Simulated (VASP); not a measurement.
OSZICAR of a VASP run on AlSb (zinc blende):

**OSZICAR**
```
       N       E                     dE             d eps       ncg     rms          rms(c)
DAV:   1     0.158031324265E+02    0.15803E+02   -0.26760E+03   464   0.671E+02
DAV:   2    -0.839536871086E+01   -0.24199E+02   -0.23359E+02   600   0.872E+01
DAV:   3    -0.898792451317E+01   -0.59256E+00   -0.59256E+00   648   0.174E+01
DAV:   4    -0.899087917336E+01   -0.29547E-02   -0.29547E-02   696   0.145E+00
DAV:   5    -0.899088925993E+01   -0.10087E-04   -0.10087E-04   592   0.773E-02    0.332E+00
DAV:   6    -0.890029270092E+01    0.90597E-01   -0.10826E-01   504   0.151E+00    0.203E+00
DAV:   7    -0.886740932571E+01    0.32883E-01   -0.10107E-01   576   0.159E+00    0.440E-01
DAV:   8    -0.886722220931E+01    0.18712E-03   -0.64107E-03   464   0.472E-01    0.101E-01
DAV:   9    -0.886734700773E+01   -0.12480E-03   -0.36050E-04   632   0.134E-01    0.217E-02
DAV:  10    -0.886735766900E+01   -0.10661E-04   -0.10167E-05   632   0.204E-02    0.133E-02
DAV:  11    -0.886736868829E+01   -0.11019E-04   -0.14256E-05   536   0.263E-02    0.357E-03
DAV:  12    -0.886736874207E+01   -0.53785E-07   -0.35943E-07   608   0.363E-03
   1 F= -.88673687E+01 E0= -.88673687E+01  d E =-.858228E-16
```

Which electronic solver shows in the log?

It is blocked Davidson (ALGO = Normal, or the opening steps of other solvers). The INCAR had ALGO = Normal.

Can the final energy be trusted as converged?

The calculation finished and met its thresholds. It stopped with EDIFF = 1E-7, NELM = 100 (PBEsol GGA, plane waves, VASP's PBE PAW potentials (set 64)).

The compound is AlSb in the zinc blende structure. It was relaxed first.
